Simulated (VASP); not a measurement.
# SO₂F₂: training a force field on the fly

SO₂F₂, molecule in box, 5 atoms in the cell. PBE, machine-learned force field trained on the fly; PAW potentials O, S, F (PBE set).

## Input

INCAR.step1:
```
SYSTEM = SO2F2
PREC = Normal
ENCUT = 400
EDIFF = 1E-5
LREAL = .FALSE.
ALGO = Fast
NELMIN = 4
NELM = 100
ISYM = 0
ISMEAR = 0
SIGMA = 0.05
LWAVE = .FALSE.
LCHARG = .FALSE.
IBRION = 0
ISIF = 2
TEBEG = 300
POTIM = 0.7
RANDOM_SEED = 633316 0 0
MDALGO = 1
ANDERSEN_PROB = 0.1
NSW = 160
ML_LMLFF = .TRUE.
ML_MODE = train
ML_CTIFOR = 1E-6
ML_WTSIF = 1E-10
ML_NMDINT = 1
ML_ICRITERIA = 0
```

INCAR.step2:
```
SYSTEM = SO2F2
PREC = Normal
ENCUT = 400
EDIFF = 1E-5
LREAL = .FALSE.
ALGO = Fast
NELMIN = 4
NELM = 100
ISYM = 0
ISMEAR = 0
SIGMA = 0.05
LWAVE = .FALSE.
LCHARG = .FALSE.
IBRION = 0
ISIF = 2
TEBEG = 180
POTIM = 0.7
RANDOM_SEED = 749012 0 0
MDALGO = 3
LANGEVIN_GAMMA = 10 10 10
NSW = 2500
TEEND = 375
ML_LMLFF = .TRUE.
ML_MODE = train
ML_CTIFOR = 0.02
ML_WTSIF = 1E-10
ML_NMDINT = 2
```

INCAR.step3:
```
SYSTEM = SO2F2
PREC = Normal
ENCUT = 400
EDIFF = 1E-5
LREAL = .FALSE.
ALGO = Fast
NELMIN = 4
NELM = 100
ISYM = 0
ISMEAR = 0
SIGMA = 0.05
LWAVE = .FALSE.
LCHARG = .FALSE.
ML_LMLFF = .TRUE.
ML_MODE = refit
ML_WTSIF = 1E-10
```

INCAR.step4:
```
SYSTEM = SO2F2
PREC = Normal
ENCUT = 400
ISYM = 0
ISMEAR = 0
SIGMA = 0.05
LWAVE = .FALSE.
LCHARG = .FALSE.
ML_LMLFF = .TRUE.
ML_MODE = run
NWRITE = 2
IBRION = -1
NSW = 0
```

INCAR.step5:
```
SYSTEM = SO2F2
PREC = Normal
ENCUT = 400
EDIFF = 1E-5
LREAL = .FALSE.
ALGO = Fast
NELMIN = 4
NELM = 100
ISYM = 0
ISMEAR = 0
SIGMA = 0.05
LWAVE = .FALSE.
LCHARG = .FALSE.
```

INCAR.step6:
```
SYSTEM = SO2F2
PREC = Normal
ENCUT = 400
ISYM = 0
ISMEAR = 0
SIGMA = 0.05
LWAVE = .FALSE.
LCHARG = .FALSE.
ML_LMLFF = .TRUE.
ML_MODE = run
NWRITE = 0
IBRION = 2
NSW = 300
EDIFFG = -2E-4
ISIF = 2
```

INCAR.step9, as INCAR.step6 but for:
```
- IBRION = 2
- NSW = 300
- EDIFFG = -2E-4
- ISIF = 2
+ IBRION = 5
+ NFREE = 2
+ POTIM = 0.01
+ NSW = 1
```

KPOINTS:
```
k-points
0
Gamma
  1 1 1
```

POSCAR.step1:
```
SO2F2
1.0
    8.5000000000      0.0000000000      0.0000000000
    0.0000000000      8.5000000000      0.0000000000
    0.0000000000      0.0000000000      8.5000000000
O S F
2 1 2
Direct
    0.4549941200      0.4518941200      0.6328882300
    0.6335588200      0.3682353000      0.4163705800
    0.5090058800      0.4582705900      0.4769117700
    0.3664411800      0.4381882400      0.3671117700
    0.5393235300      0.6317647000      0.4348764700
```

Commands (each step's output is kept before the next begins):
```
cat potpaw_PBE.64/O/POTCAR potpaw_PBE.64/S/POTCAR potpaw_PBE.64/F/POTCAR > POTCAR
cp INCAR.step1 INCAR
cp POSCAR.step1 POSCAR
mpirun -np 4 vasp_gam > vasp.out
cp ML_ABN ../ML_AB
cp CONTCAR POSCAR
cp ../ML_AB ML_AB
cp INCAR.step2 INCAR
mpirun -np 4 vasp_gam > vasp.out
cp ML_ABN ../ML_AB
cp CONTCAR POSCAR
cp ../ML_AB ML_AB
cp INCAR.step3 INCAR
mpirun -np 4 vasp_gam > vasp.out
cp ML_FFN ../ML_FF
cp ../ML_FF ML_FF
rm ML_AB
cp INCAR.step4 INCAR
mpirun -np 4 vasp_gam > vasp.out
cp INCAR.step5 INCAR
mpirun -np 4 vasp_gam > vasp.out
cp INCAR.step6 INCAR
cp POSCAR.step1 POSCAR
mpirun -np 4 vasp_gam > vasp.out
cp CONTCAR ../POSCAR.min
cp CONTCAR POSCAR
cp INCAR.step5 INCAR
mpirun -np 4 vasp_gam > vasp.out
cp INCAR.step4 INCAR
mpirun -np 4 vasp_gam > vasp.out
cp INCAR.step9 INCAR
mpirun -np 4 vasp_gam > vasp.out
# HESSEMAT: energy, positions and Cartesian Hessian from this step
cp HESSEMAT ../HESSEMAT
```

## Result

- Force error of the fit (eV/Å): 0.005
- Energy error of the fit (eV/atom): 0.0001
- DFT steps: 172

The training runs are MD at 180 to 375 K, 1.9 ps in all.

Between the last frame of the training run and the structure relaxed on the force field, the force field gives 0.200 eV and DFT 0.192 eV.

ML_LOGFILE.step1:
```
# STATUS This line describes the overall status of each step.
# STATUS
# STATUS nstep ..... MD time step or input structure counter
# STATUS state ..... One-word description of step action
# STATUS             - "accurate"  (1) : Errors are low, force field is used
# STATUS             - "threshold" (2) : Errors exceeded threshold, structure is sampled from ab initio
# STATUS             - "learning"  (3) : Stored configurations are used for training force field
# STATUS             - "critical"  (4) : Errors are high, ab initio sampling and learning is enforced
# STATUS             - "predict"   (5) : Force field is used in prediction mode only, no error checking
# STATUS             - "predfast"  (6) : Prediction mode only, no error checking, no error estimates
# STATUS             - "interval"  (7) : Errors exceeded threshold, but too close to last sampling (ML_NMDINT)
# STATUS is ........ Integer representation of above one-word description (integer in parenthesis)
# STATUS doabin .... Perform ab initio calculation (T/F)
# STATUS iff ....... Force field available (T/F, False after startup hints to possible convergence problems)
[... 34 lines left out ...]
BEEF                  157   9.59034891E-06   7.06562775E-03   3.35241424E-03   1.00000000E-06   1.33348092E-01   8.34432905E-02
BEEF                  158   9.20139919E-06   6.98586445E-03   3.23705918E-03   1.00000000E-06   1.29204682E-01   7.98981468E-02
BEEF                  159   8.73503742E-06   6.68096439E-03   3.06629169E-03   1.00000000E-06   1.23978500E-01   7.71482381E-02
BEEF                  160   8.91692806E-06   6.78581753E-03   3.10056872E-03   1.00000000E-06   1.27452035E-01   7.85656826E-02
ERR                   157   1.21614969E-04   1.54259545E-02   7.06889001E+00
ERR                   158   1.33586482E-04   1.49401226E-02   7.21535217E+00
ERR                   159   1.15212507E-04   1.43739723E-02   6.95781116E+00
ERR                   160   1.35331648E-04   1.47707938E-02   7.18945181E+00
```

ML_LOGFILE.step2:
```
# STATUS This line describes the overall status of each step.
# STATUS
# STATUS nstep ..... MD time step or input structure counter
# STATUS state ..... One-word description of step action
# STATUS             - "accurate"  (1) : Errors are low, force field is used
# STATUS             - "threshold" (2) : Errors exceeded threshold, structure is sampled from ab initio
# STATUS             - "learning"  (3) : Stored configurations are used for training force field
# STATUS             - "critical"  (4) : Errors are high, ab initio sampling and learning is enforced
# STATUS             - "predict"   (5) : Force field is used in prediction mode only, no error checking
# STATUS             - "predfast"  (6) : Prediction mode only, no error checking, no error estimates
# STATUS             - "interval"  (7) : Errors exceeded threshold, but too close to last sampling (ML_NMDINT)
# STATUS is ........ Integer representation of above one-word description (integer in parenthesis)
# STATUS doabin .... Perform ab initio calculation (T/F)
# STATUS iff ....... Force field available (T/F, False after startup hints to possible convergence problems)
[... 34 lines left out ...]
BEEF                 2497   1.46536923E-04   9.10978932E-03   4.83870557E-03   2.00000000E-02   9.11189767E-02   5.36841555E-02
BEEF                 2498   1.46644374E-04   9.07571959E-03   4.84313143E-03   2.00000000E-02   9.10014881E-02   5.37136422E-02
BEEF                 2499   1.46604149E-04   9.04770385E-03   4.84787237E-03   2.00000000E-02   9.08894855E-02   5.37525106E-02
BEEF                 2500   6.46922033E-05   9.48717265E-03   4.79355084E-03   2.00000000E-02   9.60902689E-02   5.45675511E-02
ERR                     0   1.35662462E-04   1.47489827E-02   7.17221323E+00
ERR                   564   1.46347195E-04   1.55650289E-02   7.29295780E+00
ERR                   858   1.45927031E-04   1.50242570E-02   7.14716745E+00
ERR                  2500   1.39106537E-04   1.48498326E-02   6.91955305E+00
```

ML_LOGFILE.step3:
```
# STATUS This line describes the overall status of each step.
# STATUS
# STATUS nstep ..... MD time step or input structure counter
# STATUS state ..... One-word description of step action
# STATUS             - "accurate"  (1) : Errors are low, force field is used
# STATUS             - "threshold" (2) : Errors exceeded threshold, structure is sampled from ab initio
# STATUS             - "learning"  (3) : Stored configurations are used for training force field
# STATUS             - "critical"  (4) : Errors are high, ab initio sampling and learning is enforced
# STATUS             - "predict"   (5) : Force field is used in prediction mode only, no error checking
# STATUS             - "predfast"  (6) : Prediction mode only, no error checking, no error estimates
# STATUS             - "interval"  (7) : Errors exceeded threshold, but too close to last sampling (ML_NMDINT)
# STATUS is ........ Integer representation of above one-word description (integer in parenthesis)
# STATUS doabin .... Perform ab initio calculation (T/F)
# STATUS iff ....... Force field available (T/F, False after startup hints to possible convergence problems)
[... 20 lines left out ...]
# BEEF bee_ave_stress ... Bayesian error estimate of stresses (average) (kB)
# BEEF              nstep       bee_energy    bee_max_force    bee_ave_force        threshold   bee_max_stress   bee_ave_stress
# BEEF                  2                3                4                5                6                7                8
# SPRSC This line shows the results of sparsification regarding the number
# SPRSC of reference structures and local reference configurations.
# SPRSC
STATUS                  0  learning  3      T      F         0         0
STATUS                  1  accurate  1      F      T         1         1
SPRSC                   0       171       171 O         45        45 S         29        29 F         46        46
ERR                     0   5.69423662E-05   5.41977803E-03   6.88369401E+00
```

VASP 6.6.1 took 151 s on 4 cores (Intel Xeon 6975P-C (Granite Rapids)), a shared host.
